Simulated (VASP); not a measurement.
All values below come from revPBE GGA, VASP's PBE PAW potentials (set 64) (plane waves; VASP 6.6.1).

VASP ran on this input.

File POSCAR:
```
TiB2
1.0
  1.5232578855  -2.6383600776   0.0000000000
  1.5232578855   2.6383600776   0.0000000000
  0.0000000000   0.0000000000   3.2381085487
Ti B
1 2
Direct
  0.0000000000   0.0000000000   0.0000000000
  0.3333330000   0.6666670000   0.5000000000
  0.6666670000   0.3333330000   0.5000000000
```

### KPOINTS
```
Automatic mesh
0
Gamma
10 10 9
0 0 0
```

INCAR:
```
! general
SYSTEM =TiB2
PREC   =Accurate
ENCUT  =520
LREAL  =.False.   ! projection in real space or not
LASPH  =.True.   ! aspherical one-centre terms

! electronic loop
EDIFF  =1E-6   ! SCF stop (eV)
NELM   =100
ALGO   =Normal
LMAXMIX=4

! smearing
ISMEAR =1   ! Methfessel-Paxton
SIGMA  =0.1   ! width (eV)

! functional
GGA    =RE   ! revPBE

! ions
IBRION =2
NSW    =60   ! most ionic steps
ISIF   =3
EDIFFG =-0.02   ! ionic stop

! output
LWAVE  =.False.
LCHARG =.False.
```

POTCAR, in this order: Ti_sv B (PBE.64 set). Program: vasp_std.

Q: Predict the energy per atom (σ→0), band gap (on the k-mesh).

A: 
| Item | Result |
|---|---|
| energy per atom (σ→0) | -7.856 eV/atom |
| band gap (on the k-mesh) | none (metal, semimetal or under 0.01 eV) |

**OSZICAR**
```
...
   1 F= -.23567836E+02 E0= -.23567594E+02  d E =-.235678E+02
       N       E                     dE             d eps       ncg     rms          rms(c)
DAV:   1    -0.235683908865E+02   -0.55532E-03   -0.22655E-02  1985   0.241E+00    0.170E-01
DAV:   2    -0.235681292950E+02    0.26159E-03   -0.12397E-03  1855   0.411E-01    0.852E-02
DAV:   3    -0.235680010939E+02    0.12820E-03   -0.22508E-04  2852   0.159E-01    0.155E-02
DAV:   4    -0.235679991651E+02    0.19288E-05   -0.18198E-05  2423   0.498E-02    0.106E-02
DAV:   5    -0.235679983337E+02    0.83136E-06   -0.27738E-06  1868   0.235E-02
   2 F= -.23567998E+02 E0= -.23567729E+02  d E =-.162639E-03
```

The compound is TiB2 in the AlB2 type structure. This run relaxes it. Symmetry was kept, so distortions that lower it aren't found. The start is the result of an earlier pass.
